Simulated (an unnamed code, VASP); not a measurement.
Two plane-wave programs on Mo2SeS3 (an interface model)

```
S Mo Se
1.0
     3.11677    0.00000    0.00000
    -1.55838    2.69920    0.00000
     0.00000    0.00000   24.52000
S Mo Se
3 2 1
Cartesian
  1.5584 0.8997 7.7278
  1.5584 0.8997 10.8503
  0.0000 0.0000 13.5602
  0.0000 1.7995 9.2922
  0.0000 1.7995 15.1060
  0.0000 0.0000 16.8335
```

Alike in both runs: functional PBEsol; dispersion D3(BJ); k mesh 12 × 12 × 1; occupations gaussian, width 0.04 eV; no spin polarisation.

The unnamed code relaxed the structure, and its values are those at the end. VASP's run is a single point on that final structure, the one shown.

```csv
,VASP,unnamed code
version,VASP 6.6.1,unnamed code
potentials or method,"VASP PAW PBE potentials, release 64 (S, Mo_sv, Se)","scalar-relativistic, plane waves, PAW"
plane-wave cutoff (eV),520,420
valence electrons in the cell,52,62
```

```csv
,VASP,unnamed code,unnamed code less VASP
gap on the k mesh at the Fermi level (eV),0.84,0.82,-0.019
least direct gap on the mesh (eV),1.88,1.87,-0.006
rms of the force components (eV/Å),0.016,0.000,-0.0154
```

With one functional, cell and mesh, what is left measures potentials, basis and numerics. The two sets of potentials don't hold the same shells in valence. The unnamed code warned: «structure_snapped_to_symmetry».

Caveats: the PAW data sets were made with another functional, which shifts forces and pressure a little (VASP). Expect the measured gap to be larger: semilocal functionals such as PBEsol lack the derivative discontinuity.

Time and hardware:

|  | unnamed code | VASP |
| --- | --- | --- |
| wall time | 53 s | not given |
| run on | 2 threads | 1 core |
| processor | Intel Xeon Platinum 8488C (Sapphire Rapids) | Intel Xeon Platinum 8488C (Sapphire Rapids) |
| launch command | `dft run input.yaml --threads 2 --pin off --max-ram 5120MiB --backend cpu --events-out ev --progress --plain --runs-dir out` | `mpirun -np 1 vasp_std > vasp.out` |

Each time is that of a single run on a host shared with other jobs, which can slow it. The unnamed code's time covers its whole relaxation, of 6 steps. The unnamed code was a development build.
